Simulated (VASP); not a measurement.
VASP runs on NbO$_{2}$ (space group P-3m1) share one base input (PBE GGA, plane waves, VASP's PBE PAW potentials (set 64)) and change the settings named in each case.

INCAR:
```
! general
SYSTEM =NbO2
PREC   =Accurate
ENCUT  =400   ! plane-wave cut-off (eV)
LREAL  =.False.
LASPH  =.True.

! electronic loop
EDIFF  =1E-6   ! SCF stop (eV)
NELM   =100   ! most electronic steps
ALGO   =Normal
LMAXMIX=4

! smearing
ISMEAR =-1   ! Fermi-Dirac
SIGMA  =0.136

! functional
GGA    =PE   ! PBE

! ions
ISIF   =2   ! forces and stress, cell fixed

! output
LWAVE  =.False.
LCHARG =.False.
```

File POSCAR:
```
NbO2
1
    2.9604680000     0.0000000000     0.0000000000
   -1.4802340000     2.5638410000     0.0000000000
    0.0000000000     0.0000000000     4.7758500000
Nb O
1 2
Direct
  0.0000000000   0.0000000000   0.0000000000
  0.3333330000   0.6666670000   0.2520000000
  0.6666670000   0.3333330000   0.7480000000
```

KPOINTS:
```
K-points
0
G
 7 7 4
0 0 0
```

POTCAR, in this order: Nb_sv O (PBE.64 set). Program: vasp_std.

```json
[
 {"change": "base run", "E(σ→0) (eV/atom)": "-8.9331", "pressure (GPa)": "-3.37", "−TS (eV)": "-0.1073"},
 {"change": "GGA = PS", "E(σ→0) (eV/atom)": "-9.4025", "pressure (GPa)": "-10.02", "−TS (eV)": "-0.1063"},
 {"change": "GGA_COMPAT = .FALSE., LNONCOLLINEAR = .TRUE., LSORBIT = .TRUE., MAGMOM = 0.0 0.0 0.0 0.0 0.0 0.0 0.0 0.0 0.0, program vasp_ncl", "E(σ→0) (eV/atom)": "-8.9602", "pressure (GPa)": "-3.37", "−TS (eV)": "___"},
 {"change": "KPOINTS 3×3×2 Γ-centred mesh", "E(σ→0) (eV/atom)": "-8.9603", "pressure (GPa)": "-3.72", "−TS (eV)": "-0.1050"},
 {"change": "LDAU = .TRUE., LDAUJ = 0 0, LDAUL = 2 -1, LDAUTYPE = 2, LDAUU = 8.0 0", "E(σ→0) (eV/atom)": "-6.8151", "pressure (GPa)": "8.35", "−TS (eV)": "-0.0991"}
]
```

Problem. What belongs in the gaps?

Solution. 
- GGA_COMPAT = .FALSE., LNONCOLLINEAR = .TRUE., LSORBIT = .TRUE., MAGMOM = 0.0 0.0 0.0 0.0 0.0 0.0 0.0 0.0 0.0, program vasp_ncl, −TS (eV): -0.1074

Energies of different potentials or functionals have different zeros.  At 400 eV the pressure can carry a Pulay error.

Left out are runs that ran out of time, are held back, or changed the cell or the kind of run, fixed moments of cells without a moment, rows past the twelfth, gaps on odd meshes, pressures of charged cells and columns that move by less than the noise.

The structure was generated: NbO2 was put into an ordered model structure, which need not be its known phase. The cell was not relaxed at this level. No run tried a magnetic state: ISPIN is left at its non-spin-polarised default, and the spin–orbit run starts from zero moments. Nb⁴⁺ has one d electron, so a magnetic state may lie lower, above all with U = 8 eV.
